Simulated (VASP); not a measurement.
# LaS (Pm-3m) in VASP: single point with PBEsol

Aim: the single point of LaS with PBEsol.

Everything below comes from runs of VASP 6.6.1. Logs are shortened: lines on timing, memory, paths and dates and some standing lists are left out, and cuts for length are marked.

## 1. The cell of the first run

Symmetry: Pm-3m, No. 221, cubic system. Conventional cell: a = 3.495 Å, b = 3.495 Å, c = 3.495 Å, α = 90.00°, β = 90.00°, γ = 90.00°. Within 4.0 Å of La (site symmetry m-3m) lie 8 S at 3.03 Å and 6 La at 3.49 Å. Within 4.0 Å of S (site symmetry m-3m) lie 8 La at 3.03 Å and 6 S at 3.49 Å.

## 2. Single point, PBEsol (21.35 Å³/atom)

INCAR reads:

```
  PREC = Accurate
  ENCUT = 520
  EDIFF = 1E-6
  ISMEAR = 0
  SIGMA = 0.05
  LREAL = F
  LASPH = T
  NELM = 60
  ALGO = Normal
  ISIF = 2
  LWAVE = F
  LCHARG = F
  GGA = PS
  NBANDS = 16
```

KPOINTS reads:

```
Automatic mesh
0
Gamma
  10 10 10
```

POSCAR reads:

```
LaS
1.0
    3.4949720770      0.0000000000      0.0000000000
    0.0000000000      3.4949720770      0.0000000000
    0.0000000000      0.0000000000      3.4949720770
La S
1 1
Direct
    0.0000000000      0.0000000000      0.0000000000
    0.5000000000      0.5000000000      0.5000000000
```

Potentials or basis: VASP PAW PBE potentials, release 64 (La, S).

Run with:

```bash
$ cat potpaw_PBE.64/La/POTCAR potpaw_PBE.64/S/POTCAR > POTCAR
$ mpirun -np 1 vasp_std > vasp.out
```

OUTCAR:

```text
PREC = Accurate
   ENCUT = 520
   EDIFF = 1E-6
   ISMEAR = 0
   LREAL = F
   LASPH = T
   NELM = 60
   ISIF = 2
   GGA = PS

 ion  position               nearest neighbor table
   1  0.000  0.000  0.000-   2 3.03   2 3.03   2 3.03   2 3.03   2 3.03   2 3.03   2 3.03   2 3.03

   2  0.500  0.500  0.500-   1 3.03   1 3.03   1 3.03   1 3.03   1 3.03   1 3.03   1 3.03   1 3.03

  LATTYP: Found a simple cubic cell.
 ALAT       =     3.4949720770

  Lattice vectors:

 A1 = (   3.4949720770,   0.0000000000,   0.0000000000)
 A2 = (   0.0000000000,   3.4949720770,   0.0000000000)
 A3 = (   0.0000000000,   0.0000000000,   3.4949720770)

Analysis of symmetry for initial positions (statically):
=====================================================================
 Subroutine PRICEL returns:
 Original cell was already a primitive cell.

 Routine SETGRP: Setting up the symmetry group for a
 simple cubic supercell.

 Subroutine GETGRP returns: Found 48 space group operations
 (whereof 48 operations were pure point group operations)
 out of a pool of 48 trial point group operations.

The static configuration has the point symmetry O_h .

Analysis of symmetry for dynamics (positions and initial velocities):
=====================================================================
 Subroutine PRICEL returns:
 Original cell was already a primitive cell.

 Routine SETGRP: Setting up the symmetry group for a
 simple cubic supercell.

 Subroutine GETGRP returns: Found 48 space group operations
 (whereof 48 operations were pure point group operations)
 out of a pool of 48 trial point group operations.

The dynamic configuration has the point symmetry O_h .

 Subroutine INISYM returns: Found 48 space group operations
 (whereof 48 operations are pure point group operations),
 and found     1 'primitive' translations

----------------------------------------------------------------------------------------

                                     Primitive cell

  volume of cell :      42.6905

  direct lattice vectors                    reciprocal lattice vectors
     3.494972077  0.000000000  0.000000000     0.286125319  0.000000000  0.000000000
     0.000000000  3.494972077  0.000000000     0.000000000  0.286125319  0.000000000
     0.000000000  0.000000000  3.494972077     0.000000000  0.000000000  0.286125319

  length of vectors
     3.494972077  3.494972077  3.494972077     0.286125319  0.286125319  0.286125319

  position of ions in fractional coordinates (direct lattice)
[... 80 lines left out ...]
   LREAL  =      F    real-space projection
   EDIFFG = 0.1E-04   stopping-criterion for IOM
   NSW    =      0    number of steps for IOM
   IBRION =     -1    ionic relax: 0-MD 1-quasi-New 2-CG
   NFREE  =      0    steps in history (QN), initial steepest desc. (CG)
   ISIF   =      2    stress and relaxation
   ISYM   =      2    0-nonsym 1-usesym 2-fastsym
   POTIM  = 0.5000    time-step for ionic-motion
   TEBEG  =    0.0;   TEEND  =   0.0 temperature during run
   PSTRESS=    0.0 pullay stress
   NELECT =      17.0000    total number of electrons
   NUPDOWN=      -1.0000    fix difference up-down
   EMIN   =  10.00;   EMAX   =-10.00  energy-range for DOS
   EFERMI =   0.00;   METHOD = LEGACY
   ISMEAR =     0;   SIGMA  =   0.05  broadening in eV -4-tet -1-fermi 0-gaus
   EFERMI_NEDOS =   21; number of points for ismear=-14 and -15
   IALGO  =     38    algorithm
   IMIX   =      4    mixing-type and parameters
     AMIX     =   0.40;   BMIX     =  1.00
     AMIX_MAG =   1.60;   BMIX_MAG =  1.00
  volume/ion in A,a.u.               =      21.35       144.04
  Fermi-wavevector in a.u.,A,eV,Ry     =   1.204428  2.276038 19.737241  1.450646
  Thomas-Fermi vector in A             =   2.340153
   LORBIT       =      0    0 simple, 1 ext, 2 COOP (PROOUT), +10 PAW based schemes
   GGA     = PS    functional components
   LHFCALC =     F    Hartree Fock is set to
   AEXX    =    0.0000 exact exchange contribution
   IVDW    =     0    specifies the selected vdW correction
   LEPSILON=     F    determine dielectric tensor
   LRPA    =     F    only Hartree local field effects (RPA)
 non-spin polarized calculation
 Gauss-broadening in eV      SIGMA  =   0.05
  energy-cutoff  :      520.00
  volume of cell :       42.69
 maximum number of plane-waves:      1189
 NGX is ok and might be reduce to    28
   NGX = 13   NGY = 13   NGZ = 13

 number of electron      16.9999999 magnetization

 Free energy of the ion-electron system (eV)
  ---------------------------------------------------
  ext. energy  EPLUGINS =         0.00000000
  ---------------------------------------------------
  free energy    TOTEN  =       -13.62807548 eV

  energy without entropy =      -13.62479003  energy(sigma->0) =      -13.62643276

 E-fermi :  10.5919     XC(G=0): -11.0811

 val. band max:       10.5763611917   @ k =   0.5000   0.3000   0.0000
 cond. band min:      10.5956349617   @ k =   0.4000   0.4000   0.1000
 fundamental gap:      0.0192737700
 Fermi energy:        10.5919185846

 k-point     1 :       0.0000    0.0000    0.0000
  band No.  band energies     occupation
      1     -22.4457      2.00000
      2      -5.6049      2.00000
      3      -5.6049      2.00000
      4      -5.6049      2.00000
      5      -3.5418      2.00000
      6       8.1682      2.00000
[... 433 lines left out ...]
      3      -5.6815      2.00000
      4      -5.6048      2.00000
      5      -2.2260      2.00000
      6       5.5885      2.00000
[... 8 lines left out ...]
     15      12.9431      0.00000
     16      13.0468      0.00000

 [... further k-points ...]

------------------------ aborting loop because EDIFF is reached ----------------------------------------

  FORCE on cell =-STRESS in cart. coord.  units (eV):
  Direction    XX          YY          ZZ          XY          YZ          ZX
  --------------------------------------------------------------------------------------
  -------------------------------------------------------------------------------------
  Total        0.5075838      0.5075838      0.5075838     -0.0000000      0.0000000     -0.0000000
  in kB       19.0496578     19.0496578     19.0496578     -0.0000000      0.0000000     -0.0000000
  external PRESSURE =      19.0496578 kB  Pullay stress =       0.0000000 kB

 VOLUME and BASIS-vectors are now :
 -----------------------------------------------------------------------------
  energy-cutoff  :      520.00
  volume of cell :       42.69
      direct lattice vectors                 reciprocal lattice vectors
     3.494972077  0.000000000  0.000000000     0.286125319  0.000000000  0.000000000
     0.000000000  3.494972077  0.000000000     0.000000000  0.286125319  0.000000000
     0.000000000  0.000000000  3.494972077     0.000000000  0.000000000  0.286125319

 POSITION                                       TOTAL-FORCE (eV/Angst)
 -----------------------------------------------------------------------------------
      0.00000      0.00000      0.00000         0.000000      0.000000      0.000000
      1.74749      1.74749      1.74749         0.000000      0.000000      0.000000
 -----------------------------------------------------------------------------------
    total drift:                                0.000000      0.000000      0.000000

  FREE ENERGIE OF THE ION-ELECTRON SYSTEM (eV)
  ---------------------------------------------------
  free  energy   TOTEN  =       -13.6280754839 eV

  energy  without entropy=      -13.6247900295  energy(sigma->0) =      -13.62643276
```

OSZICAR:

```text
N       E                     dE             d eps       ncg     rms          rms(c)
DAV:   1     0.122433155374E+03    0.12243E+03   -0.60974E+03  1904   0.143E+03
DAV:   2     0.299419030481E+00   -0.12213E+03   -0.10738E+03  2136   0.213E+02
DAV:   3    -0.130022326303E+02   -0.13302E+02   -0.12929E+02  2456   0.922E+01
DAV:   4    -0.136665279671E+02   -0.66430E+00   -0.65613E+00  3088   0.163E+01
DAV:   5    -0.136913927981E+02   -0.24865E-01   -0.23995E-01  2376   0.282E+00    0.524E+00
DAV:   6    -0.136413935910E+02    0.49999E-01   -0.11348E-01  2992   0.188E+00    0.329E+00
DAV:   7    -0.136260891409E+02    0.15304E-01   -0.24735E-02  2328   0.118E+00    0.636E-01
DAV:   8    -0.136269443856E+02   -0.85524E-03   -0.61166E-03  3032   0.622E-01    0.148E-01
DAV:   9    -0.136276978902E+02   -0.75350E-03   -0.25901E-03  2232   0.321E-01    0.106E-01
DAV:  10    -0.136279912026E+02   -0.29331E-03   -0.13951E-03  3096   0.198E-01    0.405E-02
DAV:  11    -0.136280694505E+02   -0.78248E-04   -0.42052E-04  2376   0.127E-01    0.224E-02
DAV:  12    -0.136280687014E+02    0.74917E-06   -0.50538E-05  3256   0.708E-02    0.154E-02
DAV:  13    -0.136280741583E+02   -0.54569E-05   -0.29054E-05  2560   0.388E-02    0.671E-03
DAV:  14    -0.136280755042E+02   -0.13459E-05   -0.15103E-05  2736   0.218E-02    0.143E-03
DAV:  15    -0.136280754839E+02    0.20232E-07   -0.47540E-07  1240   0.469E-03
   1 F= -.13628075E+02 E0= -.13626433E+02  d E =-.328545E-02
```

Run time: 27 s. Hardware: 1 thread of Intel Xeon 6975P-C (Granite Rapids), shared host; peak memory 0.19 GiB.

What came out:

```
Free energy            : -13.6281 eV
Pressure               : 1.9 GPa
Band gap on the k mesh : zero (an odd number of electrons rules out a gap without spin polarisation)
```

Levels at points of the mesh, in eV from the Fermi level:
| k point | band 6 | band 7 | band 8 | band 9 | band 10 | band 11 |
| --- | --- | --- | --- | --- | --- | --- |
| (0.00, 0.00, 0.00) | -2.42 | -2.42 | -2.42 | -1.90 | -1.90 | 1.88 |
| (0.50, 0.00, 0.00) | -6.18 | -3.41 | -3.41 | -0.60 | 0.92 | 1.72 |
| (0.50, 0.50, 0.00) | -4.04 | -4.04 | -2.47 | -0.68 | 1.25 | 1.64 |
| (0.50, 0.50, 0.50) | -6.29 | -6.29 | -6.29 | 1.97 | 1.97 | 1.97 |

Caveat: the PAW data sets were made with another functional, which shifts forces and pressure a little; spin-orbit coupling is left out, which moves the levels of the heavy elements; an odd number of electrons without spin polarisation forces a metal; a magnetic or distorted state may lie lower.
